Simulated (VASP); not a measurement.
Calculation: LDA (Ceperley-Alder, Perdew-Zunger), VASP's LDA PAW potentials (set 64) (plane waves; VASP 6.6.1).

VASP ran on this input.

INCAR:
```
! general
SYSTEM   =  MoN
PREC     =  Accurate
ENCUT    =  520
LREAL    =  .False.   ! projection in real space or not
LASPH    =  .True.
ICHARG   =  11   ! fixed density

! electronic loop
EDIFF    =  1E-7   ! SCF stop (eV)
NELM     =  100   ! most electronic steps
ALGO     =  Normal   ! blocked Davidson
LMAXMIX  =  4   ! l cut-off of mixed one-centre charges

! smearing
ISMEAR   =  0
SIGMA    =  0.05

! output
LWAVE    =  .False.
LCHARG   =  .False.
LORBIT   =  11   ! lm-projected
```

File POSCAR:
```
MoN
1
    2.8311762298    -0.0000000000     0.0000000000
   -1.4155881149     2.4518707722    -0.0000000000
    0.0000000000     0.0000000000     2.8152308105
Mo N
1 1
Direct
  0.0000000000   0.0000000000   1.0000000000
  0.6666670000   0.3333330000   0.5000000000
```

**KPOINTS**
```
k-points along high-symmetry lines
10
Line-mode
Reciprocal
  0.000000   0.000000   0.000000 ! GAMMA
  0.500000   0.000000   0.000000 ! M

  0.500000   0.000000   0.000000 ! M
  0.333333   0.333333   0.000000 ! K

  0.333333   0.333333   0.000000 ! K
  0.000000   0.000000   0.000000 ! GAMMA

  0.000000   0.000000   0.000000 ! GAMMA
  0.000000   0.000000   0.500000 ! A

  0.000000   0.000000   0.500000 ! A
  0.500000   0.000000   0.500000 ! L

  0.500000   0.000000   0.500000 ! L
  0.333333   0.333333   0.500000 ! H

  0.333333   0.333333   0.500000 ! H
  0.000000   0.000000   0.500000 ! A

  0.500000   0.000000   0.500000 ! L
  0.500000   0.000000   0.000000 ! M

  0.333333   0.333333   0.500000 ! H
  0.333333   0.333333   0.000000 ! K
```

POTCAR, in this order: Mo_sv N (LDA.64 set). Program: vasp_std. Read from the step before: CHGCAR.

What VASP printed:

File OSZICAR:
```
       N       E                     dE             d eps       ncg     rms          rms(c)
DAV:   1     0.138816570646E+03    0.13882E+03   -0.10757E+04  2348   0.148E+03
DAV:   2    -0.178640792667E+02   -0.15668E+03   -0.15309E+03  2740   0.405E+02
DAV:   3    -0.219244539671E+02   -0.40604E+01   -0.39769E+01  2642   0.632E+01
DAV:   4    -0.219620988892E+02   -0.37645E-01   -0.37584E-01  2575   0.540E+00
DAV:   5    -0.219623514459E+02   -0.25256E-03   -0.25255E-03  2575   0.417E-01
DAV:   6    -0.219623546971E+02   -0.32512E-05   -0.32513E-05  2600   0.415E-02
DAV:   7    -0.219623547663E+02   -0.69188E-07   -0.68581E-07  2569   0.488E-03
   1 F= -.21962355E+02 E0= -.21961757E+02  d E =-.119626E-02
```

### OUTCAR
```
 val. band max:       14.0287768989   @ k =   0.4630   0.0741   0.0000

 cond. band min:      14.1160233738   @ k =   0.3333   0.3333   0.1111



 k-point     1 :       0.0000    0.0000    0.0000
  band No.  band energies     occupation
      1     -48.0531      2.00000
      2     -22.1747      2.00000
      3     -21.7258      2.00000
      4     -21.7258      2.00000
      5      -4.2168      2.00000
      6       8.2486      2.00000
      7       8.3094      2.00000
      8       8.3094      2.00000
      9      10.3020      2.00000
     10      15.1095      0.00000
     11      15.1095      0.00000
     12      15.9717      0.00000
     13      15.9717      0.00000

 k-point     2 :       0.0556    0.0000    0.0000
  band No.  band energies     occupation
      1     -48.0482      2.00000
      2     -22.1697      2.00000
      3     -21.7636      2.00000
      4     -21.7339      2.00000
      5      -4.1546      2.00000
      6       8.0372      2.00000
      7       8.3676      2.00000
      8       8.4440      2.00000
      9      10.1596      2.00000
     10      15.0831      0.00000
     11      15.2558      0.00000
     12      15.8471      0.00000
     13      15.9565      0.00000

 k-point     3 :       0.1111    0.0000    0.0000
  band No.  band energies     occupation
      1     -48.0340      2.00000
      2     -22.1553      2.00000
      3     -21.8714      2.00000
      4     -21.7571      2.00000
      5      -3.9746      2.00000
      6       7.6217      2.00000
      7       8.5351      2.00000
      8       8.6674      2.00000
      9       9.7922      2.00000
     10      15.0081      0.00000
     11      15.5215      0.00000
     12      15.6276      0.00000
     13      15.9207      0.00000

 k-point     4 :       0.1667    0.0000    0.0000
  band No.  band energies     occupation
      1     -48.0122      2.00000
      2     -22.1331      2.00000
      3     -22.0337      2.00000
      4     -21.7925      2.00000
...
```

The density is held fixed in this step, so its total energy and stress have no physical meaning.

The structure comes from a computed database's MoN entry (P-6m2); how it stands against other phases isn't given here. It was relaxed first, which changed the volume by -5 %. The electron count is odd and the run is not spin-polarised, which forces a metal.
